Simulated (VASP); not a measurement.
# IrS under several levels and settings

How do the results for IrS move with the method? The steps: relaxation of the start cell, second relaxation, reference run, self-consistent run (PBE, cell compressed, through ASE), changed input and core-level energies (RPBE + D3(BJ) + U), changed input. The cell is generated by rule, not measured, and may not be a known phase. Left out of this account: 2 further runs (fields and self-consistent run: it ended without a result to show).

Method: PBE, no spin polarisation; plane waves and PAW (Ir, S), in the first sound run; inputs show where later runs differ, in VASP 6.6.1.

Most raw output is cut from this account.

### 1. Set-up

Before any relaxation, the start is as follows. It takes space group R-3m (No. 166, trigonal). The conventional cell has a = 4.436 Å, b = 4.436 Å, c = 6.813 Å, α = 90.00°, β = 90.00°, γ = 120.00°. Ir has 6 S at 2.80 Å nearest. Nearest to S lie 6 Ir at 2.80 Å. Farther neighbours and most contacts between anions are not listed.

As a file:

```xyz
2
Lattice="2.2180 1.2805 2.2710 -2.2180 1.2805 2.2710 0.0000 -2.5611 2.2710" Properties=species:S:1:pos:R:3 pbc="T T T"
Ir    0.0000    0.0000    3.4065
S     0.0000    0.0000    0.0000
```

### 2. Relaxation of the start cell

Properties are meant for the cell that this level of theory prefers, so cell and atoms are relaxed first (ISIF = 3) until forces and stress are small; EDIFFG sets the threshold. PBE, the usual starting point, adds the gradient of the density.

The input, INCAR:

```
SYSTEM = IrS
PREC = Accurate
ENCUT = 400
EDIFF = 1E-06
NELM = 100
ISMEAR = -1
SIGMA = 0.05
LREAL = .FALSE.
ALGO = Normal
GGA = PE
LORBIT = 11
LWAVE = .FALSE.
LCHARG = .FALSE.
IBRION = 2
NSW = 60
ISIF = 3
EDIFFG = -0.01
```

The input, POSCAR:

```
IrS
1.0
    2.2179514900      1.2805348900      2.2709835000
   -2.2179514900      1.2805348900      2.2709835000
    0.0000000000     -2.5610697800      2.2709835000
Ir S
1 1
Direct
    0.5000000000      0.5000000000      0.5000000000
    0.0000000000      0.0000000000      0.0000000000
```

The input, KPOINTS:

```
Automatic mesh
0
Gamma
8 8 8
0 0 0
```

Potentials, in the order of the species: Ir and S (PBE family, release 64).

Run with:

```console
$ mpirun -np 1 vasp_std
```

Elapsed: 13 min, on 1 MPI rank of AMD EPYC 7R43, shared host; peak memory 0.12 GiB.

This run has no spin polarisation, although Ir can carry a moment. Its electron count is odd, so without a moment it is a metal by construction. The k-mesh is coarse for a metal. LASPH is off, so gradient terms of the non-spherical density inside the spheres are left out; for open d or f shells this can shift gaps and moments. After so large a change of volume the plane waves of the start cell no longer fit, so the final stress carries a basis-set error. The run keeps the 12 symmetry operations of its start, so it cannot find a distortion of lower symmetry.

Relaxation path (22 of 35):

```csv
step,energy less that of the first step (eV),largest force (eV/Å),pressure (GPa),volume (Å³)
1,0.0000,0.0000,-27.06,38.70
3,-1.1724,0.0000,-1.44,29.28
4,-1.1754,0.0000,0.26,29.02
6,-1.2331,0.0000,1.64,28.97
7,-1.3497,0.0000,4.27,29.12
9,-1.3949,0.0000,9.33,28.92
11,-1.4291,0.0000,0.45,30.06
12,-1.4291,0.0000,0.25,30.09
14,-1.4293,0.0000,0.35,30.09
16,-1.4297,0.0000,0.82,30.05
17,-1.4299,0.0000,1.45,30.00
19,-1.4261,0.0000,4.33,29.47
20,-1.4317,0.0000,2.97,29.78
22,-1.4317,0.0000,3.61,29.64
24,-1.4318,0.0000,3.57,29.64
25,-1.4318,0.0000,3.53,29.64
27,-1.4319,0.0000,3.51,29.64
29,-1.4322,0.0000,3.40,29.65
30,-1.4327,0.0000,3.24,29.68
32,-1.4352,0.0000,2.30,29.82
33,-1.4372,0.0000,1.06,30.01
35,-1.4377,0.0000,-0.02,30.19
```

```csv
cell as run,before,after,change
a (Å),3.423,3.423,-0.0 %
b (Å),3.423,3.423,-0.0 %
c (Å),3.423,3.423,-0.0 %
α (°),80.78,62.91,-22.1 %
β (°),80.78,62.91,-22.1 %
γ (°),80.78,62.91,-22.1 %
volume (Å³/atom),19.35,15.09,-22.0 %
```

Final coordinates:

```cif
data_structure
_symmetry_space_group_name_H-M 'P 1'
_symmetry_Int_Tables_number 1
_cell_length_a 3.4227
_cell_length_b 3.4227
_cell_length_c 3.4227
_cell_angle_alpha 62.915
_cell_angle_beta 62.915
_cell_angle_gamma 62.915
_cell_volume 30.19
loop_
_atom_site_label
_atom_site_type_symbol
_atom_site_fract_x
_atom_site_fract_y
_atom_site_fract_z
_atom_site_occupancy
Ir1 Ir 0.50000 0.50000 0.50000 1
S2 S 0.00000 0.00000 0.00000 1
```

Numbers from this step:

```
electrons                       : 15
bands                           : 11
irreducible k-points            : 65
symmetry operations             : 12
free energy (TOTEN)             : -12.10 eV
energy at zero smearing         : -12.10 eV
Fermi energy                    : 8.757 eV
pressure                        : -0.02161 GPa
metallic                        : yes
SCF cycles over all ionic steps : 213
```

It ends with forces that vanish by symmetry and a pressure of -0.02 GPa.

### 3. Second relaxation

The basis stayed that of the start cell while the cell moved. A rerun from the cell reached resets it; the error of the finite cutoff stays. The mesh changes with the cell too.

INCAR is that of step 2.

The input, POSCAR:

```
IrS
1.0
    1.7861884559      1.0312563859      2.7314743519
   -1.7861884559      1.0312563859      2.7314743519
    0.0000000000     -2.0625127718      2.7314743519
Ir S
1 1
Direct
    0.5000000000      0.5000000000      0.5000000000
    0.0000000000      0.0000000000      0.0000000000
```

The input, KPOINTS:

```
Automatic mesh
0
Gamma
9 9 9
0 0 0
```

Run with:

```console
$ mpirun -np 1 vasp_std
```

Run time: 3.5 min. Hardware: 1 MPI rank; peak memory 0.12 GiB.

Relaxation path:

```csv
step,energy less that of the first step (eV),largest force (eV/Å),pressure (GPa),volume (Å³)
1,0.0000,0.0000,0.24,30.19
2,-0.0014,0.0000,-0.30,30.29
3,-0.0028,0.0000,-1.65,30.53
4,-0.0032,0.0000,-1.56,30.52
5,-0.0042,0.0000,-1.33,30.48
6,-0.0058,0.0000,-0.83,30.41
7,-0.0064,0.0000,0.20,30.24
8,-0.0065,0.0000,-0.13,30.29
9,-0.0065,0.0000,-0.16,30.30
10,-0.0065,0.0000,-0.08,30.28
```

```
     cell as run  before  after  change
           a (Å)   3.423  3.498  +2.2 %
           b (Å)   3.423  3.498  +2.2 %
           c (Å)   3.423  3.498  +2.2 %
           α (°)   62.91  60.03  -4.6 %
           β (°)   62.91  60.03  -4.6 %
           γ (°)   62.91  60.03  -4.6 %
volume (Å³/atom)   15.09  15.14  +0.3 %
```

Final coordinates:

```
Ir S
1.0
     1.74977    1.01023    2.85542
    -1.74977    1.01023    2.85542
     0.00000   -2.02046    2.85542
Ir S
1 1
Cartesian
  0.0000 0.0000 4.2831
  0.0000 0.0000 0.0000
```

Numbers from this step:

| Item | Value |
| --- | --- |
| irreducible k-points | 85 |
| energy at zero smearing | -12.09 eV |
| Fermi energy | 8.791 eV |
| pressure | -0.07745 GPa |
| SCF cycles over all ionic steps | 59 |

It ends with forces that vanish by symmetry and a pressure of -0.08 GPa.

### 4. Reference run

A single point gives energy, forces and stress at these settings.

Edit INCAR of step 3 so:

```diff
@@ -13,5 +13,2 @@
 LCHARG = .FALSE.
-IBRION = 2
-NSW = 60
-ISIF = 3
-EDIFFG = -0.01
+ISIF = 2
```

The input, POSCAR:

```
IrS
1.0
    0.0000000000      2.4739900800      2.4739900800
    2.4739900800      0.0000000000      2.4739900800
    2.4739900800      2.4739900800      0.0000000000
Ir S
1 1
Direct
    0.5000000000      0.5000000000      0.5000000000
    0.0000000000      0.0000000000      0.0000000000
```

KPOINTS is that of step 3.

The relaxed cell was symmetrised before this step.

Run with:

```console
$ mpirun -np 1 vasp_std
```

Wall time 21 s (1 MPI rank); peak memory 0.1 GiB.

Numbers from this step:

```
SCF cycles           : 13
irreducible k-points : 35
symmetry operations  : 48
pressure             : -0.07168 GPa
```

The pressure is -0.07 GPa and the largest force 0.000 eV/Å.

### 5. Starting orbitals for the hybrid

This step: PBE, spin-orbit coupling, spin-polarised from a ferromagnetic start (one magnetic atom a cell); plane waves and PAW (Ir, S); invented cell (VASP 6.6.1).

A hybrid converges badly from random orbitals, so a cheap semilocal run writes a WAVECAR on the same mesh first. Spin-orbit coupling needs spinors and the noncollinear program, where each band holds one electron.

The input, INCAR:

```
SYSTEM = IrS
PREC = Accurate
ENCUT = 400
EDIFF = 1E-05
NELM = 100
ISMEAR = 0
SIGMA = 0.05
LREAL = .FALSE.
ALGO = Normal
GGA = PE
LNONCOLLINEAR = .TRUE.
MAGMOM = 0 0 0.6 0 0 0
NBANDS = 26
GGA_COMPAT = .FALSE.
LASPH = .TRUE.
LSORBIT = .TRUE.
LORBMOM = .TRUE.
ISYM = -1
LMAXMIX = 4
LORBIT = 11
LWAVE = .TRUE.
LCHARG = .FALSE.
```

The input, POSCAR:

```
IrS
1.0
    0.0000000000      2.3707850391      2.3707850391
    2.3707850391      0.0000000000      2.3707850391
    2.3707850391      2.3707850391      0.0000000000
Ir S
1 1
Direct
    0.5000000000      0.5000000000      0.5000000000
    0.0000000000      0.0000000000      0.0000000000
```

The input, KPOINTS:

```
Automatic mesh
0
Gamma
5 5 5
0 0 0
```

Run with:

```console
$ mpirun -np 1 vasp_ncl
```

Wall time 3.9 min (1 MPI rank); peak memory 0.22 GiB.

The cell holds one magnetic atom, so no antiferromagnetic order fits into it. LASPH is switched on together with spin-orbit coupling, so the change from the scalar run holds both.

Numbers from this step:

| Property | Result |
| --- | --- |
| SCF cycles | 11 |
| bands | 26 |
| irreducible k-points | 125 |
| free energy (TOTEN) | -12.17 eV |
| energy at zero smearing | -12.17 eV |
| Fermi energy | 10.92 eV |
| pressure | 34.00 GPa |
| moment of the cell, from the last line of the log | 6.50e-6, -1.20e-6, 7.70e-4 μB |

Spin moment in the PAW sphere by atom:

```
atom  x (μB)  y (μB)  z (μB)    size
 Ir1  0.0000  0.0000  0.0010  0.0010
  S2  0.0000  0.0000  0.0000  0.0000
```

The orbital moment vanishes on all atoms.

On-site spin-orbit energy by atom:

| atom | on-site spin-orbit energy (eV) |
| --- | --- |
| Ir1 | -0.809 |
| S2 | 0.000 |

### 6. Self-consistent run (PBE, cell compressed, through ASE), changed input

This step: PBE, no spin polarisation; plane waves and PAW (Ir_sv_GW, S_GW); invented cell (VASP 6.6.1).

Some settings are moved from the usual, to see what they do.

The input, run.py:

```python
import numpy as np
from ase.calculators.vasp import Vasp
from ase.io import read
from ase.dft.bandgap import bandgap

atoms = read('structure.vasp')

calc = Vasp(
    xc='pbe',
    pp='PBE',
    prec='High',
    encut=420,
    ediff=1e-06,
    nelm=100,
    ismear=-5,
    sigma=0.2,
    lreal=False,
    algo='Normal',
    lorbit=11,
    lwave=False,
    lcharg=False,
    isif=2,
    pp_version='64',
    setups={'Ir': '_sv_GW', 'S': '_GW'},
    kpts=(10, 10, 10),
    gamma=True,
    txt='vasp.out',
)
atoms.calc = calc

print("energy (eV):", round(atoms.get_potential_energy(), 6))
print("Fermi level (eV):", round(calc.get_fermi_level(), 4))
print("forces (eV/A):")
print(np.round(atoms.get_forces(), 4))
print("stress (GPa, Voigt, tension positive):", np.round(atoms.get_stress() * 160.21766, 3))
gap, p1, p2 = bandgap(calc, direct=False)
print("gap on the mesh (eV):", round(gap, 4))
```

The input, structure.vasp:

```
IrS
1.0
    0.0000000000      2.3707850391      2.3707850391
    2.3707850391      0.0000000000      2.3707850391
    2.3707850391      2.3707850391      0.0000000000
Ir S
1 1
Direct
    0.5000000000      0.5000000000      0.5000000000
    0.0000000000      0.0000000000      0.0000000000
```

PAW data sets: Ir_sv_GW and S_GW (PBE family, release 64).

Run with:

```console
$ export ASE_VASP_COMMAND="mpirun -np 1 vasp_std"
$ python run.py
```

Wall time 23 s (1 MPI rank); peak memory 0.1 GiB.

With tetrahedra SIGMA is not used. PREC = High changes the FFT grids. With tetrahedra the forces and stress of a metal are not exact derivatives of the energy.

Numbers from this step:

```yaml
scf_cycles: 14
electrons: 23
bands: 15
irreducible_k_points: 47
free_energy_toten: -12.34 eV
fermi_energy: 12.20 eV
pressure: 30.39 GPa
```

The pressure is 30.39 GPa and the largest force 0.000 eV/Å, so the cell is not at a minimum at these settings.

### 7. Core-level energies (RPBE + D3(BJ) + U), changed input

This step: RPBE with D3(BJ), DFT+U (Ir d 6 eV), spin-polarised from a ferromagnetic start (one magnetic atom a cell); plane waves and PAW (Ir_sv_GW, S_GW); invented cell (VASP 6.6.1).

This run is made with a changed input; what comes of it follows.

The input, INCAR:

```
SYSTEM = IrS
PREC = Accurate
ENCUT = 120
EDIFF = 1E-06
NELM = 74
ISMEAR = -1
SIGMA = 0.02
LREAL = .FALSE.
ALGO = Normal
GGA = RP
IVDW = 12
ISPIN = 2
MAGMOM = 0.65 0
LDAU = .TRUE.
LDAUTYPE = 4
LDAUL = 2 -1
LDAUU = 6 0
LDAUJ = 0.5 0
LDAUPRINT = 1
LASPH = .TRUE.
LMAXMIX = 4
LORBIT = 11
LWAVE = .FALSE.
LCHARG = .FALSE.
ICORELEVEL = 1
```

The input, POSCAR:

```
IrS
1.0
    0.0000000000      2.4739900800      2.4739900800
    2.4739900800      0.0000000000      2.4739900800
    2.4739900800      2.4739900800      0.0000000000
Ir S
1 1
Direct
    0.5000000000      0.5000000000      0.5000000000
    0.0000000000      0.0000000000      0.0000000000
```

The input, KPOINTS:

```
Automatic mesh
0
Gamma
9 9 9
0 0 0
```

Run with:

```console
$ mpirun -np 1 vasp_std
```

Wall time 16 s (1 MPI rank); peak memory 0.09 GiB.

Convergence was reached, but on settings outside the sound range, so the numbers are no properties of the crystal.

The fault in the input: cutoff far too low (ENCUT = 120). Raise ENCUT to at least the largest default of the data sets.

### 8. What came out

| Property | Result |
| --- | --- |
| relaxed volume (PBE, 9×9×9 mesh) | 15.14 Å³/atom |
| relaxed conventional cell a, b, c (PBE, 9×9×9 mesh) | 4.948, 4.948, 4.948 Å |
| space group after relaxing, within 0.02 Å (lengths above averaged to it) | Fm-3m (No. 225) |
| pressure (PBE, 9×9×9 mesh) | -0.0717 GPa |

**Reading.** Total energies from different functionals or data sets have different zeros and can't be compared. Relaxation of the start cell: The cell shrank by 22.0 % in volume. Second relaxation: The cell grew by 0.3 % in volume. Starting orbitals for the hybrid: Of the spin moment in the PAW sphere by atom, the largest in size is 0.0010 μB, on Ir1. Starting orbitals for the hybrid: Of the on-site spin-orbit energy by atom, the largest in size is -0.809 eV, on Ir1; means by element: Ir -0.809, S 0.000. The k-sampling is coarse for a metal, so the Fermi level, moments, pressures and the shape of the cell carry errors. Only the typed magnetic starts were tried, so the magnetic ground state may differ and with it the other results. With an odd electron count and no spin the cell is a metal by construction. No search among competing phases was made. All values are for a static lattice at zero temperature.

[Lines on the potential files, build, host, timing and source positions are cut from VASP's logs without a mark.]

[Logs are printed without paths, hosts, clocks, repeated set-up lines and the standing remarks that a program may print on its own settings, such as how far it seeks lower states.]

[Hosts, paths, dates, database ids (printed as entryN), source tags and the programs' standing remarks are cut or masked in the printed files.]

[A measured line is paired with the nearest computed mode of its activity, which favours agreement.]

[In band tables of VASP the shares of atoms and orbitals are scaled to a sum of 1 inside the atoms' spheres.]
